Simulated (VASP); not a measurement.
# K2LiPrF6 (Fm-3m) in VASP: single point with PBE

Aim: the single point of K2LiPrF6 with PBE.

All numbers are computed with VASP 6.6.1; they aren't measurements. Logs are shortened: lines on timing, memory, paths and dates and some standing lists are left out, and cuts for length are marked.

**1. The crystal as given**

It takes space group Fm-3m (No. 225, cubic). The conventional cell has a = 8.530 Å, b = 8.530 Å, c = 8.530 Å, α = 90.00°, β = 90.00°, γ = 90.00°. Around K (site symmetry -43m) lie 12 F at 3.02 Å. Pr (site symmetry m-3m) is surrounded by 6 F at 2.00 Å. F (site symmetry 4mm) has 1 Pr at 2.00 Å and 1 Li at 2.27 Å as nearest neighbours. Li (site symmetry m-3m) is surrounded by 6 F at 2.27 Å.

The cell was built by a generator and needn't be a form met in nature.

**2. Single point, PBE**

Input file INCAR:

```
ALGO = Normal ; EDIFF = 1E-6
ENCUT = 520 ; GGA = PE
ISIF = 2 ; ISMEAR = -1
LASPH = True ; LCHARG = True
LELF = True ; LREAL = False
LVHAR = True ; LWAVE = False
NBANDS = 49 ; NELM = 100
PREC = Accurate ; SIGMA = 0.0235
```

Input file KPOINTS:

```
k-points
0
Gamma
  5 5 5
```

Input file POSCAR:

```
K2LiPrF6
1.0
    0.0000000000      4.2652333300      4.2652333300
    4.2652333300      0.0000000000      4.2652333300
    4.2652333300      4.2652333300      0.0000000000
K Pr F Li
2 1 6 1
Direct
    0.2500000000      0.2500000000      0.2500000000
    0.7500000000      0.7500000000      0.7500000000
    0.0000000000      0.0000000000      0.0000000000
    0.7658000000      0.2342000000      0.2342000000
    0.2342000000      0.7658000000      0.2342000000
    0.2342000000      0.7658000000      0.7658000000
    0.7658000000      0.2342000000      0.7658000000
    0.2342000000      0.2342000000      0.7658000000
    0.7658000000      0.7658000000      0.2342000000
    0.5000000000      0.5000000000      0.5000000000
```

Potentials or basis: VASP PAW PBE potentials, release 64 (K_sv, Pr, F, Li_sv).

The run is started by

```sh
$ cat potpaw_PBE.64/K_sv/POTCAR potpaw_PBE.64/Pr/POTCAR potpaw_PBE.64/F/POTCAR potpaw_PBE.64/Li_sv/POTCAR > POTCAR
$ mpirun -np 1 vasp_std > vasp.out
```

OUTCAR:

```text
EDIFF = 1E-6
   ENCUT = 520
   GGA = PE
   ISIF = 2
   ISMEAR = -1
   LASPH = True
   LREAL = False
   NELM = 100
   PREC = Accurate

 ion  position               nearest neighbor table
   1  0.250  0.250  0.250-
   2  0.750  0.750  0.750-
   3  0.000  0.000  0.000-   4 2.00   5 2.00   6 2.00   7 2.00   8 2.00   9 2.00
   4  0.766  0.234  0.234-   3 2.00
   5  0.234  0.766  0.234-   3 2.00
   6  0.234  0.766  0.766-   3 2.00
   7  0.766  0.234  0.766-   3 2.00
   8  0.234  0.234  0.766-   3 2.00
   9  0.766  0.766  0.234-   3 2.00
  10  0.500  0.500  0.500-

  LATTYP: Found a face centered cubic cell.
 ALAT       =     8.5304666600

  Lattice vectors:

 A1 = (   0.0000000000,   4.2652333300,   4.2652333300)
 A2 = (   4.2652333300,   0.0000000000,   4.2652333300)
 A3 = (   4.2652333300,   4.2652333300,   0.0000000000)

Analysis of symmetry for initial positions (statically):
=====================================================================
 Subroutine PRICEL returns:
 Original cell was already a primitive cell.

 Routine SETGRP: Setting up the symmetry group for a
 face centered cubic supercell.

 Subroutine GETGRP returns: Found 48 space group operations
 (whereof 48 operations were pure point group operations)
 out of a pool of 48 trial point group operations.

The static configuration has the point symmetry O_h .

Analysis of symmetry for dynamics (positions and initial velocities):
=====================================================================
 Subroutine PRICEL returns:
 Original cell was already a primitive cell.

 Routine SETGRP: Setting up the symmetry group for a
 face centered cubic supercell.

 Subroutine GETGRP returns: Found 48 space group operations
 (whereof 48 operations were pure point group operations)
 out of a pool of 48 trial point group operations.

The dynamic configuration has the point symmetry O_h .

 Subroutine INISYM returns: Found 48 space group operations
 (whereof 48 operations are pure point group operations),
 and found     1 'primitive' translations

----------------------------------------------------------------------------------------

                                     Primitive cell

  volume of cell :     155.1881

  direct lattice vectors                    reciprocal lattice vectors
     0.000000000  4.265233330  4.265233330    -0.117226881  0.117226881  0.117226881
     4.265233330  0.000000000  4.265233330     0.117226881 -0.117226881  0.117226881
     4.265233330  4.265233330  0.000000000     0.117226881  0.117226881 -0.117226881

  length of vectors
     6.031950822  6.031950822  6.031950822     0.203042914  0.203042914  0.203042914

  position of ions in fractional coordinates (direct lattice)
     0.250000000  0.250000000  0.250000000
     0.750000000  0.750000000  0.750000000
     0.000000000  0.000000000  0.000000000
     0.765800000  0.234200000  0.234200000
     0.234200000  0.765800000  0.234200000
     0.234200000  0.765800000  0.765800000
     0.765800000  0.234200000  0.765800000
     0.234200000  0.234200000  0.765800000
     0.765800000  0.765800000  0.234200000
     0.500000000  0.500000000  0.500000000

  ion indices of the primitive-cell ions
   primitive index   ion index
                 1           1
                 2           2
                 3           3
                 4           4
                 5           5
                 6           6
                 7           7
                 8           8
                 9           9
                10          10

----------------------------------------------------------------------------------------

 KPOINTS: k-points

Automatic generation of k-mesh.
 Grid dimensions read from file:
 generate k-points for:    5    5    5

 Generating k-lattice:

  Cartesian coordinates                     Fractional coordinates (reciprocal lattice)
    -0.023445376  0.023445376  0.023445376     0.200000000  0.000000000  0.000000000
     0.023445376 -0.023445376  0.023445376     0.000000000  0.200000000  0.000000000
     0.023445376  0.023445376 -0.023445376     0.000000000  0.000000000  0.200000000

  Length of vectors
     0.040608583  0.040608583  0.040608583

  Shift w.r.t. Gamma in fractional coordinates (k-lattice)
     0.000000000  0.000000000  0.000000000

 Subroutine IBZKPT returns following result:
 ===========================================

 Found     10 irreducible k-points:

 Following reciprocal coordinates:
            Coordinates               Weight
  0.000000  0.000000  0.000000      1.000000
  0.200000  0.000000  0.000000      8.000000
  0.400000  0.000000  0.000000      8.000000
  0.200000  0.200000  0.000000      6.000000
  0.400000  0.200000  0.000000     24.000000
 -0.400000  0.200000  0.000000     24.000000
 -0.200000  0.200000  0.000000     12.000000
  0.400000  0.400000  0.000000      6.000000
 -0.400000  0.400000  0.000000     12.000000
 -0.400000  0.400000  0.200000     24.000000
   k-points           NKPTS =     10   k-points in BZ     NKDIM =     10   number of bands    NBANDS=     49
   number of dos      NEDOS =    301   number of ions     NIONS =     10
   total plane-waves  NPLWV = 110592
   dimension x,y,z NGX =    48 NGY =   48 NGZ =   48
   dimension x,y,z NGXF=    96 NGYF=   96 NGZF=   96
   ions per type =               2   1   6   1
   NGX,Y,Z   is equivalent  to a cutoff of  13.23, 13.23, 13.23 a.u.
   NGXF,Y,Z  is equivalent  to a cutoff of  26.46, 26.46, 26.46 a.u.
 SYSTEM =  unknown system
   PREC   = accura    normal or accurate (medium, high low for compatibility)
   ISTART =      0    job   : 0-new  1-cont  2-samecut
   ICHARG =      2    charge: 1-file 2-atom 10-const
   ISPIN  =      1    spin polarized calculation?
   LNONCOLLINEAR =      F non collinear calculations
   LSORBIT =      F    spin-orbit coupling
   LASPH  =      T    aspherical Exc in radial PAW
   ENCUT  =  520.0 eV  38.22 Ry    6.18 a.u.  11.22 11.22 11.22*2*pi/ulx,y,z
   NELM   =    100;   NELMIN=  2; NELMDL= -5     # of ELM steps
   EDIFF  = 0.1E-05   stopping-criterion for ELM
[... 8 lines left out ...]
   TEBEG  =    0.0;   TEEND  =   0.0 temperature during run
   PSTRESS=    0.0 pullay stress
   NELECT =      76.0000    total number of electrons
   NUPDOWN=      -1.0000    fix difference up-down
   EMIN   =  10.00;   EMAX   =-10.00  energy-range for DOS
   EFERMI =   0.00;   METHOD = LEGACY
   ISMEAR =    -1;   SIGMA  =   0.02  broadening in eV -4-tet -1-fermi 0-gaus
   EFERMI_NEDOS =   21; number of points for ismear=-14 and -15
   IALGO  =     38    algorithm
   IMIX   =      4    mixing-type and parameters
     AMIX     =   0.40;   BMIX     =  1.00
     AMIX_MAG =   1.60;   BMIX_MAG =  1.00
  volume/ion in A,a.u.               =      15.52       104.73
  Fermi-wavevector in a.u.,A,eV,Ry     =   1.290407  2.438515 22.655729  1.665149
  Thomas-Fermi vector in A             =   2.422240
   LORBIT       =      0    0 simple, 1 ext, 2 COOP (PROOUT), +10 PAW based schemes
   GGA     = PE    functional components
   LHFCALC =     F    Hartree Fock is set to
   AEXX    =    0.0000 exact exchange contribution
   IVDW    =     0    specifies the selected vdW correction
   LEPSILON=     F    determine dielectric tensor
   LRPA    =     F    only Hartree local field effects (RPA)
 non-spin polarized calculation
  energy-cutoff  :      520.00
  volume of cell :      155.19
 maximum number of plane-waves:      4279
 NGX is ok and might be reduce to    48
   NGX = 23   NGY = 23   NGZ = 23

 number of electron      76.0000006 magnetization

 Free energy of the ion-electron system (eV)
  ---------------------------------------------------
  ext. energy  EPLUGINS =         0.00000000
  ---------------------------------------------------
  free energy    TOTEN  =       -47.96623879 eV

  energy without entropy =      -47.94699479  energy(sigma->0) =      -47.95661679

 E-fermi :   5.4559     XC(G=0):  -8.9965

 val. band max:        5.4160651520   @ k =   0.2000   0.2000   0.0000
 cond. band min:       5.6007849434   @ k =   0.4000   0.4000   0.0000
 fundamental gap:      0.1847197914
 Fermi energy:         5.4559369834

 k-point     1 :       0.0000    0.0000    0.0000
  band No.  band energies     occupation
      1     -43.8309      2.00000
      2     -31.6237      2.00000
      3     -28.0775      2.00000
      4     -28.0610      2.00000
      5     -22.4249      2.00000
      6     -22.4249      2.00000
[... 41 lines left out ...]
     48       8.3954      0.00000
     49       8.3994      0.00000

 k-point     2 :       0.2000    0.0000    0.0000
  band No.  band energies     occupation
      1     -43.8308      2.00000
      2     -31.6230      2.00000
      3     -28.0763      2.00000
      4     -28.0626      2.00000
      5     -22.4426      2.00000
      6     -22.4171      2.00000
[... 41 lines left out ...]
     48       8.1050      0.00000
     49       8.3275      0.00000

 k-point     3 :       0.4000    0.0000    0.0000
  band No.  band energies     occupation
      1     -43.8308      2.00000
      2     -31.6219      2.00000
      3     -28.0726      2.00000
      4     -28.0670      2.00000
      5     -22.4709      2.00000
      6     -22.4048      2.00000
[... 353 lines left out ...]
     48       8.5412      0.00000
     49       8.7939      0.00000

 k-point    10 :      -0.4000    0.4000    0.2000
  band No.  band energies     occupation
      1     -43.8308      2.00000
      2     -31.6213      2.00000
      3     -28.0717      2.00000
      4     -28.0683      2.00000
      5     -22.4443      2.00000
      6     -22.4301      2.00000
[... 41 lines left out ...]
     48       8.4098      0.00000
     49       8.6938      0.00000

------------------------ aborting loop because EDIFF is reached ----------------------------------------

  FORCE on cell =-STRESS in cart. coord.  units (eV):
  Direction    XX          YY          ZZ          XY          YZ          ZX
  --------------------------------------------------------------------------------------
  -------------------------------------------------------------------------------------
  Total       20.9232214     20.9232214     20.9232214     -0.0000000     -0.0000000      0.0000000
  in kB      216.0134304    216.0134304    216.0134304     -0.0000000     -0.0000000      0.0000000
  external PRESSURE =     216.0134304 kB  Pullay stress =       0.0000000 kB

 VOLUME and BASIS-vectors are now :
 -----------------------------------------------------------------------------
  energy-cutoff  :      520.00
  volume of cell :      155.19
      direct lattice vectors                 reciprocal lattice vectors
     0.000000000  4.265233330  4.265233330    -0.117226881  0.117226881  0.117226881
     4.265233330  0.000000000  4.265233330     0.117226881 -0.117226881  0.117226881
     4.265233330  4.265233330  0.000000000     0.117226881  0.117226881 -0.117226881

 POSITION                                       TOTAL-FORCE (eV/Angst)
 -----------------------------------------------------------------------------------
      2.13262      2.13262      2.13262        -0.000000     -0.000000      0.000000
      6.39785      6.39785      6.39785         0.000000      0.000000      0.000000
      0.00000      0.00000      0.00000         0.000000     -0.000000     -0.000000
      1.99784      4.26523      4.26523         5.699093     -0.000000     -0.000000
      4.26523      1.99784      4.26523         0.000000      5.699093     -0.000000
      6.53263      4.26523      4.26523        -5.699093     -0.000000     -0.000000
      4.26523      6.53263      4.26523         0.000000     -5.699093     -0.000000
      4.26523      4.26523      1.99784         0.000000     -0.000000      5.699093
      4.26523      4.26523      6.53263         0.000000     -0.000000     -5.699093
      4.26523      4.26523      4.26523         0.000000     -0.000000      0.000000
 -----------------------------------------------------------------------------------
    total drift:                                0.000000      0.000000     -0.000000

  FREE ENERGIE OF THE ION-ELECTRON SYSTEM (eV)
  ---------------------------------------------------
  free  energy   TOTEN  =       -47.9662387877 eV

  energy  without entropy=      -47.9469947892  energy(sigma->0) =      -47.95661679
```

It took 2.5 min on 1 thread of Intel Xeon Platinum 8488C (Sapphire Rapids), shared host; peak memory 0.36 GiB.

Results:

```
Free energy            : -47.9662 eV
Largest force          : 5.699 eV/Å
Band gap on the k mesh : none (metal or under the smearing width)
```

Forces in eV/Å, atoms in the order of the input:
```
K    0.000  0.000  0.000
K    0.000  0.000  0.000
Pr   0.000  0.000  0.000
F    5.699  0.000  0.000
F    0.000  5.699  0.000
F   -5.699  0.000  0.000
F    0.000 -5.699  0.000
F    0.000  0.000  5.699
F    0.000  0.000 -5.699
Li   0.000  0.000  0.000
```

Caveat: the cutoff is under 1.25 times the usual one of these potentials, so pressure, stress and relaxed cells hold a basis-set (Pulay) error; the run has no spin polarisation; without U or exact exchange the f levels are misplaced, which can close gaps and shift moments and volumes; forces of over 1 eV/Å show positions far from the minimum, so gaps and moduli don't describe the material at rest.
